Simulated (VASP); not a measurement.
# MoW (Pm-3m) in VASP: a series of runs

Runs on MoW. Level: PBE. Tasks: single point, relaxation of cell and atoms.

Everything below comes from runs of VASP 6.6.1. Logs are shortened: lines on timing, memory, paths and dates and some standing lists are left out, and cuts for length are marked.

### 1 The structure

Symmetry: Pm-3m, No. 221, cubic system. The conventional cell has a = 3.172 Å, b = 3.172 Å, c = 3.172 Å, α = 90.00°, β = 90.00°, γ = 90.00°. Mo (site symmetry m-3m) is surrounded by 8 W at 2.75 Å. W (site symmetry m-3m) is surrounded by 8 Mo at 2.75 Å.

The cell was built by a generator and needn't be a form met in nature.

### 2 Single point, PBE

File INCAR:

```
SYSTEM = MoW
PREC = Accurate
ENCUT = 520
EDIFF = 1E-7
ISMEAR = 0
SIGMA = 0.1
LREAL = .FALSE.
LASPH = .TRUE.
NELM = 100
ALGO = Normal
ISIF = 2
LWAVE = .FALSE.
LCHARG = .FALSE.
GGA = PE
NBANDS = 21
```

File KPOINTS:

```
Automatic mesh
0
G
  18 18 18
  0 0 0
```

File POSCAR:

```
MoW
1.0
    3.1717496779      0.0000000000      0.0000000000
    0.0000000000      3.1717496779      0.0000000000
    0.0000000000      0.0000000000      3.1717496779
Mo W
1 1
Direct
    0.0000000000      0.0000000000      0.0000000000
    0.5000000000      0.5000000000      0.5000000000
```

Potentials or basis: VASP PAW PBE potentials, release 64 (Mo_sv, W_sv).

Command:

```console
> cat potpaw_PBE.64/Mo_sv/POTCAR potpaw_PBE.64/W_sv/POTCAR > POTCAR
> mpirun -np 1 vasp_std > vasp.out
```

OUTCAR:

```text
SYSTEM = MoW
   PREC = Accurate
   ENCUT = 520
   EDIFF = 1E-7
   ISMEAR = 0
   LREAL = .FALSE.
   LASPH = .TRUE.
   NELM = 100
   ISIF = 2
   GGA = PE

 ion  position               nearest neighbor table
   1  0.000  0.000  0.000-   2 2.75   2 2.75   2 2.75   2 2.75   2 2.75   2 2.75   2 2.75   2 2.75

   2  0.500  0.500  0.500-   1 2.75   1 2.75   1 2.75   1 2.75   1 2.75   1 2.75   1 2.75   1 2.75

  LATTYP: Found a simple cubic cell.
 ALAT       =     3.1717496779

  Lattice vectors:

 A1 = (   3.1717496779,   0.0000000000,   0.0000000000)
 A2 = (   0.0000000000,   3.1717496779,   0.0000000000)
 A3 = (   0.0000000000,   0.0000000000,   3.1717496779)

Analysis of symmetry for initial positions (statically):
=====================================================================
 Subroutine PRICEL returns:
 Original cell was already a primitive cell.

 Routine SETGRP: Setting up the symmetry group for a
 simple cubic supercell.

 Subroutine GETGRP returns: Found 48 space group operations
 (whereof 48 operations were pure point group operations)
 out of a pool of 48 trial point group operations.

The static configuration has the point symmetry O_h .

Analysis of symmetry for dynamics (positions and initial velocities):
=====================================================================
 Subroutine PRICEL returns:
 Original cell was already a primitive cell.

 Routine SETGRP: Setting up the symmetry group for a
 simple cubic supercell.

 Subroutine GETGRP returns: Found 48 space group operations
 (whereof 48 operations were pure point group operations)
 out of a pool of 48 trial point group operations.

The dynamic configuration has the point symmetry O_h .

 Subroutine INISYM returns: Found 48 space group operations
 (whereof 48 operations are pure point group operations),
 and found     1 'primitive' translations

----------------------------------------------------------------------------------------

                                     Primitive cell

  volume of cell :      31.9078

  direct lattice vectors                    reciprocal lattice vectors
     3.171749678  0.000000000  0.000000000     0.315283393  0.000000000  0.000000000
     0.000000000  3.171749678  0.000000000     0.000000000  0.315283393  0.000000000
     0.000000000  0.000000000  3.171749678     0.000000000  0.000000000  0.315283393

  length of vectors
     3.171749678  3.171749678  3.171749678     0.315283393  0.315283393  0.315283393

  position of ions in fractional coordinates (direct lattice)
     0.000000000  0.000000000  0.000000000
     0.500000000  0.500000000  0.500000000

  ion indices of the primitive-cell ions
   primitive index   ion index
                 1           1
                 2           2

----------------------------------------------------------------------------------------

 KPOINTS: Automatic mesh

Automatic generation of k-mesh.
 Grid dimensions read from file:
 generate k-points for:   18   18   18

 Generating k-lattice:

  Cartesian coordinates                     Fractional coordinates (reciprocal lattice)
     0.017515744  0.000000000  0.000000000     0.055555556  0.000000000  0.000000000
     0.000000000  0.017515744  0.000000000     0.000000000  0.055555556  0.000000000
     0.000000000  0.000000000  0.017515744     0.000000000  0.000000000  0.055555556

  Length of vectors
     0.017515744  0.017515744  0.017515744

  Shift w.r.t. Gamma in fractional coordinates (k-lattice)
     0.000000000  0.000000000  0.000000000

 Subroutine IBZKPT returns following result:
 ===========================================

 Found    220 irreducible k-points:

 Following reciprocal coordinates:
            Coordinates               Weight
  0.000000  0.000000  0.000000      1.000000
  0.055556  0.000000  0.000000      6.000000
  0.111111  0.000000  0.000000      6.000000
  0.166667  0.000000  0.000000      6.000000
  0.222222  0.000000  0.000000      6.000000
  0.277778  0.000000  0.000000      6.000000
[... 16 lines left out ...]
  0.277778  0.111111  0.000000     24.000000
  0.333333  0.111111  0.000000     24.000000
 [... further k-points ...]
   k-points           NKPTS =    220   k-points in BZ     NKDIM =    220   number of bands    NBANDS=     21
   number of dos      NEDOS =    301   number of ions     NIONS =      2
   total plane-waves  NPLWV =  13824
   dimension x,y,z NGX =    24 NGY =   24 NGZ =   24
   dimension x,y,z NGXF=    48 NGYF=   48 NGZF=   48
   ions per type =               1   1
   NGX,Y,Z   is equivalent  to a cutoff of  12.58, 12.58, 12.58 a.u.
   NGXF,Y,Z  is equivalent  to a cutoff of  25.16, 25.16, 25.16 a.u.
 SYSTEM =  MoW
   PREC   = accura    normal or accurate (medium, high low for compatibility)
   ISTART =      0    job   : 0-new  1-cont  2-samecut
   ICHARG =      2    charge: 1-file 2-atom 10-const
   ISPIN  =      1    spin polarized calculation?
   LNONCOLLINEAR =      F non collinear calculations
   LSORBIT =      F    spin-orbit coupling
   LASPH  =      T    aspherical Exc in radial PAW
   ENCUT  =  520.0 eV  38.22 Ry    6.18 a.u.   5.90  5.90  5.90*2*pi/ulx,y,z
   NELM   =    100;   NELMIN=  2; NELMDL= -5     # of ELM steps
   EDIFF  = 0.1E-06   stopping-criterion for ELM
   LREAL  =      F    real-space projection
   EDIFFG = 0.1E-05   stopping-criterion for IOM
   NSW    =      0    number of steps for IOM
   IBRION =     -1    ionic relax: 0-MD 1-quasi-New 2-CG
   NFREE  =      0    steps in history (QN), initial steepest desc. (CG)
   ISIF   =      2    stress and relaxation
   ISYM   =      2    0-nonsym 1-usesym 2-fastsym
   POTIM  = 0.5000    time-step for ionic-motion
   TEBEG  =    0.0;   TEEND  =   0.0 temperature during run
   PSTRESS=    0.0 pullay stress
   NELECT =      28.0000    total number of electrons
   NUPDOWN=      -1.0000    fix difference up-down
   EMIN   =  10.00;   EMAX   =-10.00  energy-range for DOS
   EFERMI =   0.00;   METHOD = LEGACY
   ISMEAR =     0;   SIGMA  =   0.10  broadening in eV -4-tet -1-fermi 0-gaus
   EFERMI_NEDOS =   21; number of points for ismear=-14 and -15
   IALGO  =     38    algorithm
   IMIX   =      4    mixing-type and parameters
     AMIX     =   0.40;   BMIX     =  1.00
     AMIX_MAG =   1.60;   BMIX_MAG =  1.00
  volume/ion in A,a.u.               =      15.95       107.66
  Fermi-wavevector in a.u.,A,eV,Ry     =   1.567335  2.961834 33.423258  2.456540
  Thomas-Fermi vector in A             =   2.669530
   LORBIT       =      0    0 simple, 1 ext, 2 COOP (PROOUT), +10 PAW based schemes
   GGA     = PE    functional components
   LHFCALC =     F    Hartree Fock is set to
   AEXX    =    0.0000 exact exchange contribution
   IVDW    =     0    specifies the selected vdW correction
   LEPSILON=     F    determine dielectric tensor
   LRPA    =     F    only Hartree local field effects (RPA)
 non-spin polarized calculation
 Gauss-broadening in eV      SIGMA  =   0.10
  energy-cutoff  :      520.00
  volume of cell :       31.91
 maximum number of plane-waves:       912
 NGX is ok and might be reduce to    24
   NGX = 11   NGY = 11   NGZ = 11

 number of electron      28.0000003 magnetization

 Free energy of the ion-electron system (eV)
  ---------------------------------------------------
  ext. energy  EPLUGINS =         0.00000000
  ---------------------------------------------------
  free energy    TOTEN  =       -23.91085663 eV

  energy without entropy =      -23.90454969  energy(sigma->0) =      -23.90770316

 E-fermi :  11.8034     XC(G=0): -13.4434

 val. band max:       11.8014291692   @ k =   0.2778   0.1111   0.0556
 cond. band min:      11.8065000527   @ k =   0.5000   0.1111   0.0000
 fundamental gap:      0.0050708835
 Fermi energy:        11.8033739602

 k-point     1 :       0.0000    0.0000    0.0000
  band No.  band energies     occupation
      1     -62.3879      2.00000
      2     -49.1712      2.00000
      3     -26.5459      2.00000
      4     -26.5459      2.00000
      5     -26.5459      2.00000
      6     -23.1032      2.00000
[... 13 lines left out ...]
     20      20.3586      0.00000
     21      20.3586      0.00000

 k-point     2 :       0.0556    0.0000    0.0000
  band No.  band energies     occupation
      1     -62.3877      2.00000
      2     -49.1707      2.00000
      3     -26.5509      2.00000
      4     -26.5440      2.00000
      5     -26.5440      2.00000
      6     -23.1132      2.00000
[... 13 lines left out ...]
     20      20.1356      0.00000
     21      20.7043      0.00000

 k-point     3 :       0.1111    0.0000    0.0000
  band No.  band energies     occupation
      1     -62.3869      2.00000
      2     -49.1694      2.00000
      3     -26.5653      2.00000
      4     -26.5383      2.00000
      5     -26.5383      2.00000
      6     -23.1419      2.00000
[... 13 lines left out ...]
     20      19.5443      0.00000
     21      21.5583      0.00000

 k-point     4 :       0.1667    0.0000    0.0000
  band No.  band energies     occupation
      1     -62.3856      2.00000
      2     -49.1674      2.00000
      3     -26.5872      2.00000
      4     -26.5295      2.00000
      5     -26.5295      2.00000
      6     -23.1857      2.00000
[... 13 lines left out ...]
     20      18.7419      0.00000
     21      22.6774      0.00000

 k-point     5 :       0.2222    0.0000    0.0000
  band No.  band energies     occupation
      1     -62.3841      2.00000
      2     -49.1650      2.00000
      3     -26.6138      2.00000
      4     -26.5186      2.00000
      5     -26.5186      2.00000
      6     -23.2391      2.00000
[... 13 lines left out ...]
     20      17.8689      0.00000
     21      23.9397      0.00000
[... 382 lines left out ...]
     20      19.6084      0.00000
     21      21.8534      0.00000

 k-point    22 :       0.2222    0.1111    0.0000
  band No.  band energies     occupation
      1     -62.3830      2.00000
      2     -49.1629      2.00000
      3     -26.6205      2.00000
      4     -26.5383      2.00000
      5     -26.5130      2.00000
      6     -23.2462      2.00000
[... 13 lines left out ...]
     20      18.6919      0.00000
     21      22.9458      0.00000

 k-point    23 :       0.2778    0.1111    0.0000
  band No.  band energies     occupation
      1     -62.3814      2.00000
      2     -49.1602      2.00000
      3     -26.6493      2.00000
      4     -26.5324      2.00000
      5     -26.5023      2.00000
      6     -23.2940      2.00000
[... 13 lines left out ...]
     20      17.7562      0.00000
     21      24.0709      0.00000

 k-point    24 :       0.3333    0.1111    0.0000
  band No.  band energies     occupation
      1     -62.3799      2.00000
      2     -49.1576      2.00000
      3     -26.6764      2.00000
      4     -26.5267      2.00000
      5     -26.4922      2.00000
      6     -23.3386      2.00000
[... 13 lines left out ...]
     20      16.8932      0.00000
     21      25.0556      0.00000

 [... further k-points ...]
[... 5 lines left out ...]
  --------------------------------------------------------------------------------------
  -------------------------------------------------------------------------------------
  Total        0.1051612      0.1051612      0.1051612      0.0000000      0.0000000     -0.0000000
  in kB        5.2804328      5.2804328      5.2804328      0.0000000      0.0000000     -0.0000000
  external PRESSURE =       5.2804328 kB  Pullay stress =       0.0000000 kB

 VOLUME and BASIS-vectors are now :
 -----------------------------------------------------------------------------
  energy-cutoff  :      520.00
  volume of cell :       31.91
      direct lattice vectors                 reciprocal lattice vectors
     3.171749678  0.000000000  0.000000000     0.315283393  0.000000000  0.000000000
     0.000000000  3.171749678  0.000000000     0.000000000  0.315283393  0.000000000
     0.000000000  0.000000000  3.171749678     0.000000000  0.000000000  0.315283393

 POSITION                                       TOTAL-FORCE (eV/Angst)
 -----------------------------------------------------------------------------------
      0.00000      0.00000      0.00000         0.000000      0.000000      0.000000
      1.58587      1.58587      1.58587         0.000000      0.000000      0.000000
 -----------------------------------------------------------------------------------
    total drift:                                0.000000      0.000000     -0.000000

  FREE ENERGIE OF THE ION-ELECTRON SYSTEM (eV)
  ---------------------------------------------------
  free  energy   TOTEN  =       -23.9108566344 eV

  energy  without entropy=      -23.9045496893  energy(sigma->0) =      -23.90770316
```

It took 88 s on 1 thread of Intel Xeon Platinum 8375C at 2.90GHz (Ice Lake), shared host; peak memory 0.26 GiB.

What came out:

```
Free energy            : -23.9109 eV
Pressure               : 0.5 GPa
Band gap on the k mesh : none (metal or under the smearing width)
```

### 3 Relaxation of cell and atoms, PBE

File INCAR:

```
ALGO = Normal
EDIFF = 1E-7
EDIFFG = -0.01
ENCUT = 600
GGA = PE
IBRION = 2
ISIF = 3
ISMEAR = 0
LASPH = T
LCHARG = F
LREAL = F
LWAVE = F
NELM = 100
NSW = 100
PREC = Accurate
SIGMA = 0.1
```

File KPOINTS:

```
k-points
0
Gamma
  18 18 18
```

File POSCAR:

```
MoW
1.0
    3.1708474869      0.0000000000      0.0000000000
    0.0000000000      3.1708474869      0.0000000000
    0.0000000000      0.0000000000      3.1708474869
Mo W
1 1
Direct
    0.0000000000      0.0000000000      0.0000000000
    0.5000000000      0.5000000000      0.5000000000
```

Potentials or basis: VASP PAW PBE potentials, release 64 (Mo_sv, W_sv).

Command:

```console
> cat potpaw_PBE.64/Mo_sv/POTCAR potpaw_PBE.64/W_sv/POTCAR > POTCAR
> mpirun -np 1 vasp_std > vasp.out
```

Wall time 6.4 min (1 thread of Intel Xeon Platinum 8375C at 2.90GHz (Ice Lake), shared host); peak memory 0.3 GiB.

The run converged. Its results:

```
Free energy                            : -23.9112 eV
Relaxed volume                         : 15.98 Å³/atom
Relaxed cell                           : a = 3.174 Å, b = 3.174 Å, c = 3.174 Å, α = 90.00°, β = 90.00°, γ = 90.00°
Space group after relaxing (to 0.05 Å) : Pm-3m (No. 221)
Energy gained by relaxing              : 0.1 meV/atom
Ionic steps                            : 3
Pressure after relaxing                : 0.0 GPa
Band gap on the k mesh                 : none (metal or under the smearing width)
```

The path:
```csv
step,energy change (eV),largest force (eV/Å),pressure (GPa),volume (Å³)
1,0.0000,0.0000,0.74,31.88
2,0.0016,0.0000,-2.24,32.22
3,-0.0002,0.0000,-0.01,31.96
```

Final structure:
```
Mo W
1.0
     3.17360    0.00000    0.00000
     0.00000    3.17360    0.00000
     0.00000    0.00000    3.17360
Mo W
1 1
Direct
  0.00000 0.00000 0.00000
  0.50000 0.50000 0.50000
```

Levels at points of the mesh, in eV from the Fermi level:
| k point | band 12 | band 13 | band 14 | band 15 | band 16 | band 17 |
| --- | --- | --- | --- | --- | --- | --- |
| (0.00, 0.00, 0.00) | -1.27 | -1.27 | -1.27 | 1.92 | 1.92 | 4.48 |
| (0.50, 0.00, 0.00) | -2.62 | -0.70 | -0.70 | -0.40 | -0.40 | 0.84 |
| (0.50, 0.50, 0.00) | -3.40 | 1.10 | 1.10 | 1.84 | 1.96 | 2.28 |
| (0.50, 0.50, 0.50) | -2.66 | -2.66 | -2.66 | 2.41 | 2.41 | 3.24 |
